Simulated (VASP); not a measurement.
# NiPS3 (Pm-3m) in VASP: notebook, part 2 of 2

VASP 6.6.1. The steps go on from the part before.

## 4. Single point, r2SCAN, collinear spin

This run uses another cell than the first one, of 16.93 Å³/atom.

Contents of POSCAR:

```
NiPS3
1.0
    4.3911532762      0.0000000000      0.0000000000
    0.0000000000      4.3911532762      0.0000000000
    0.0000000000      0.0000000000      4.3911532762
Ni P S
1 1 3
Direct
    0.5000000000      0.5000000000      0.5000000000
    0.0000000000      0.0000000000      0.0000000000
    0.0000000000      0.5000000000      0.5000000000
    0.5000000000      0.0000000000      0.5000000000
    0.5000000000      0.5000000000      0.0000000000
```

Contents of INCAR.step1:

```
SYSTEM = NiPS3
PREC = Accurate
ENCUT = 520
ISMEAR = 0
SIGMA = 0.1
LREAL = .False.
LASPH = .True.
NELM = 150
ISPIN = 2
MAGMOM = 0 -0.17 0.18 0.18 0.18
LMAXMIX = 4
NBANDS = 28
GGA = PE
ALGO = Normal
EDIFF = 1E-4
LWAVE = .True.
LCHARG = .False.
```

Contents of INCAR.step2:

```
SYSTEM = NiPS3
PREC = Accurate
ENCUT = 520
EDIFF = 1E-6
ISMEAR = 0
SIGMA = 0.1
LREAL = .False.
LASPH = .True.
NELM = 150
ALGO = Normal
ISIF = 2
LWAVE = .False.
LCHARG = .False.
ISPIN = 2
MAGMOM = 0 -0.17 0.18 0.18 0.18
LORBIT = 11
LMAXMIX = 4
METAGGA = R2SCAN
LMIXTAU = .True.
NBANDS = 28
ISTART = 1
```

Contents of KPOINTS:

```
regular mesh
0
Gamma
  8 8 8
  0 0 0
```

Potentials or basis: VASP PAW PBE potentials, release 64 (Ni, P, S).

The run is started by

```bash
cat potpaw_PBE.64/Ni/POTCAR potpaw_PBE.64/P/POTCAR potpaw_PBE.64/S/POTCAR > POTCAR
cp INCAR.step1 INCAR
mpirun -np 1 vasp_std > vasp.out
cp INCAR.step2 INCAR
mpirun -np 1 vasp_std > vasp.out
```

OUTCAR:

```text
SYSTEM = NiPS3
   PREC = Accurate
   ENCUT = 520
   EDIFF = 1E-6
   ISMEAR = 0
   LREAL = .False.
   LASPH = .True.
   NELM = 150
   ISIF = 2
   ISPIN = 2
   LORBIT = 11
   METAGGA = R2SCAN
   ISTART = 1

 ion  position               nearest neighbor table
   1  0.500  0.500  0.500-   3 2.20   4 2.20   5 2.20   5 2.20   4 2.20   3 2.20
   2  0.000  0.000  0.000-
   3  0.000  0.500  0.500-   1 2.20   1 2.20
   4  0.500  0.000  0.500-   1 2.20   1 2.20
   5  0.500  0.500  0.000-   1 2.20   1 2.20

  LATTYP: Found a simple cubic cell.
 ALAT       =     4.3911532762

  Lattice vectors:

 A1 = (   4.3911532762,   0.0000000000,   0.0000000000)
 A2 = (   0.0000000000,   4.3911532762,   0.0000000000)
 A3 = (   0.0000000000,   0.0000000000,   4.3911532762)

Analysis of symmetry for initial positions (statically):
=====================================================================
 Subroutine PRICEL returns:
 Original cell was already a primitive cell.

 Routine SETGRP: Setting up the symmetry group for a
 simple cubic supercell.

 Subroutine GETGRP returns: Found 48 space group operations
 (whereof 48 operations were pure point group operations)
 out of a pool of 48 trial point group operations.

The static configuration has the point symmetry O_h .

Analysis of symmetry for dynamics (positions and initial velocities):
=====================================================================
 Subroutine PRICEL returns:
 Original cell was already a primitive cell.

 Routine SETGRP: Setting up the symmetry group for a
 simple cubic supercell.

 Subroutine GETGRP returns: Found 48 space group operations
 (whereof 48 operations were pure point group operations)
 out of a pool of 48 trial point group operations.

The dynamic configuration has the point symmetry O_h .

Analysis of structural, dynamic, and magnetic symmetry:
=====================================================================
 Subroutine PRICEL returns:
 Original cell was already a primitive cell.

 Routine SETGRP: Setting up the symmetry group for a
 simple cubic supercell.

 Subroutine GETGRP returns: Found 48 space group operations
 (whereof 48 operations were pure point group operations)
 out of a pool of 48 trial point group operations.

The overall configuration has the point symmetry O_h .

 Subroutine INISYM returns: Found 48 space group operations
 (whereof 48 operations are pure point group operations),
 and found     1 'primitive' translations

----------------------------------------------------------------------------------------

                                     Primitive cell

  volume of cell :      84.6712

  direct lattice vectors                    reciprocal lattice vectors
     4.391153276  0.000000000  0.000000000     0.227730607  0.000000000  0.000000000
     0.000000000  4.391153276  0.000000000     0.000000000  0.227730607  0.000000000
[... 87 lines left out ...]
   LSORBIT =      F    spin-orbit coupling
   LASPH  =      T    aspherical Exc in radial PAW
   ENCUT  =  520.0 eV  38.22 Ry    6.18 a.u.   8.16  8.16  8.16*2*pi/ulx,y,z
   NELM   =    150;   NELMIN=  2; NELMDL=  0     # of ELM steps
   EDIFF  = 0.1E-05   stopping-criterion for ELM
   LREAL  =      F    real-space projection
   EDIFFG = 0.1E-04   stopping-criterion for IOM
   NSW    =      0    number of steps for IOM
   IBRION =     -1    ionic relax: 0-MD 1-quasi-New 2-CG
   NFREE  =      0    steps in history (QN), initial steepest desc. (CG)
   ISIF   =      2    stress and relaxation
   ISYM   =      2    0-nonsym 1-usesym 2-fastsym
   POTIM  = 0.5000    time-step for ionic-motion
   TEBEG  =    0.0;   TEEND  =   0.0 temperature during run
   PSTRESS=    0.0 pullay stress
   NELECT =      33.0000    total number of electrons
   NUPDOWN=      -1.0000    fix difference up-down
   EMIN   =  10.00;   EMAX   =-10.00  energy-range for DOS
   EFERMI =   0.00;   METHOD = LEGACY
   ISMEAR =     0;   SIGMA  =   0.10  broadening in eV -4-tet -1-fermi 0-gaus
   EFERMI_NEDOS =   21; number of points for ismear=-14 and -15
   IALGO  =     38    algorithm
   IMIX   =      4    mixing-type and parameters
     AMIX     =   0.40;   BMIX     =  1.00
     AMIX_MAG =   1.60;   BMIX_MAG =  1.00
  volume/ion in A,a.u.               =      16.93       114.28
  Fermi-wavevector in a.u.,A,eV,Ry     =   1.195825  2.259781 19.456289  1.429997
  Thomas-Fermi vector in A             =   2.331781
   LORBIT       =     11    0 simple, 1 ext, 2 COOP (PROOUT), +10 PAW based schemes
   METAGGA = R2SCAN    functional components
   LHFCALC =     F    Hartree Fock is set to
   AEXX    =    0.0000 exact exchange contribution
   IVDW    =     0    specifies the selected vdW correction
   LEPSILON=     F    determine dielectric tensor
   LRPA    =     F    only Hartree local field effects (RPA)
 spin polarized calculation
 Gauss-broadening in eV      SIGMA  =   0.10
  energy-cutoff  :      520.00
  volume of cell :       84.67
 maximum number of plane-waves:      2301
 NGX is ok and might be reduce to    36
   NGX = 17   NGY = 17   NGZ = 17

 number of electron      33.0000002 magnetization       0.0002509

 Free energy of the ion-electron system (eV)
  ---------------------------------------------------
  ext. energy  EPLUGINS =         0.00000000
  ---------------------------------------------------
  free energy    TOTEN  =       -41.26805374 eV

  energy without entropy =      -41.24521920  energy(sigma->0) =      -41.25663647

 E-fermi :   5.8817     XC(G=0): -11.2371

 val. band max:        5.8699154603   @ k =   0.5000   0.2500   0.2500
 cond. band min:       5.9004140676   @ k =   0.2500   0.2500   0.1250
 fundamental gap:      0.0304986073
 Fermi energy:         5.8816513645

 spin component 1

 k-point     1 :       0.0000    0.0000    0.0000
  band No.  band energies     occupation
      1      -9.7268      1.00000
      2      -6.4733      1.00000
      3      -6.4733      1.00000
      4      -3.2391      1.00000
      5       0.2020      1.00000
      6       0.2020      1.00000
[... 733 lines left out ...]
     27      16.5739      0.00000
     28      17.1311      0.00000

 [... further k-points ...]

 spin component 2

 k-point     1 :       0.0000    0.0000    0.0000
  band No.  band energies     occupation
      1      -9.7267      1.00000
      2      -6.4733      1.00000
      3      -6.4733      1.00000
      4      -3.2392      1.00000
      5       0.2021      1.00000
      6       0.2021      1.00000
[... 733 lines left out ...]
     27      16.5739      0.00000
     28      17.1311      0.00000

 [... further k-points ...]

------------------------ aborting loop because EDIFF is reached ----------------------------------------

  FORCE on cell =-STRESS in cart. coord.  units (eV):
  Direction    XX          YY          ZZ          XY          YZ          ZX
  --------------------------------------------------------------------------------------
  -------------------------------------------------------------------------------------
  Total       -0.1007602     -0.1007602     -0.1007602     -0.0000000      0.0000000     -0.0000000
  in kB       -1.9066190     -1.9066190     -1.9066190     -0.0000000      0.0000000     -0.0000000
  external PRESSURE =      -1.9066190 kB  Pullay stress =       0.0000000 kB

 VOLUME and BASIS-vectors are now :
 -----------------------------------------------------------------------------
  energy-cutoff  :      520.00
  volume of cell :       84.67
      direct lattice vectors                 reciprocal lattice vectors
     4.391153276  0.000000000  0.000000000     0.227730607  0.000000000  0.000000000
     0.000000000  4.391153276  0.000000000     0.000000000  0.227730607  0.000000000
     0.000000000  0.000000000  4.391153276     0.000000000  0.000000000  0.227730607

 POSITION                                       TOTAL-FORCE (eV/Angst)
 -----------------------------------------------------------------------------------
      2.19558      2.19558      2.19558         0.000000      0.000000      0.000000
      0.00000      0.00000      0.00000         0.000000      0.000000      0.000000
      0.00000      2.19558      2.19558         0.000000      0.000000      0.000000
      2.19558      0.00000      2.19558         0.000000      0.000000      0.000000
      2.19558      2.19558      0.00000         0.000000      0.000000      0.000000
 -----------------------------------------------------------------------------------
    total drift:                                0.000000      0.000000      0.000000

  FREE ENERGIE OF THE ION-ELECTRON SYSTEM (eV)
  ---------------------------------------------------
  free  energy   TOTEN  =       -41.2680537369 eV

  energy  without entropy=      -41.2452192031  energy(sigma->0) =      -41.25663647

 total charge

# of ion       s       p       d       tot
------------------------------------------
    1        0.508   0.673   8.467   9.648
    2        1.188   0.997   0.000   2.186
    3        1.380   2.235   0.000   3.615
    4        1.380   2.235   0.000   3.615
    5        1.380   2.235   0.000   3.615
--------------------------------------------------
tot          5.837   8.374   8.467  22.678

 magnetization (x)

# of ion       s       p       d       tot
------------------------------------------
    1        0.000   0.000   0.000   0.000
    2       -0.000  -0.000   0.000  -0.000
    3        0.000   0.000   0.000   0.000
    4        0.000   0.000   0.000   0.000
    5        0.000   0.000   0.000   0.000
--------------------------------------------------
tot          0.000   0.000   0.000   0.000
```

It took 3.5 min on 1 thread of Intel Xeon 6975P-C (Granite Rapids), shared host; peak memory 0.33 GiB.

Results:

* Free energy: -41.2681 eV
* Pressure: -0.2 GPa
* Net moment: 0.00 μB per cell
* Valence electrons inside the program's atomic spheres: Ni 9.65; P 2.19; S 3.62

Caveat: the PAW data sets were made with another functional, which shifts forces and pressure a little. With open d or f shells a metallic result of r2SCAN can be an artefact of self-interaction; +U or a hybrid may open a gap.

## 5. The runs side by side

```csv
spin,cell,k mesh,gap on the mesh (eV),pressure (GPa),moment (μB)
collinear,"a = 4.388 Å, 5 atoms",4 × 4 × 4,none,-0.3,0.00
"collinear, ferromagnetic start","a = 4.558 Å, 5 atoms",4 × 4 × 4,none,-8.7,0.43
collinear,"a = 4.391 Å, 5 atoms",8 × 8 × 8,none,-0.2,0.00
```

Alike in all rows: task single point; level r2SCAN; potentials or basis VASP PAW PBE potentials, release 64 (Ni, P, S); cutoff (eV) 520; smearing gaussian 0.1 eV.

Caveats: the PAW data sets were made with another functional, which shifts forces and pressure a little; the cell stands under tension (at least some runs); a cell with one magnetic atom can't hold antiferromagnetic order, which such compounds often take (at least some runs).

Total energies depend on the potentials used, so only differences within one code and one set of settings carry meaning.
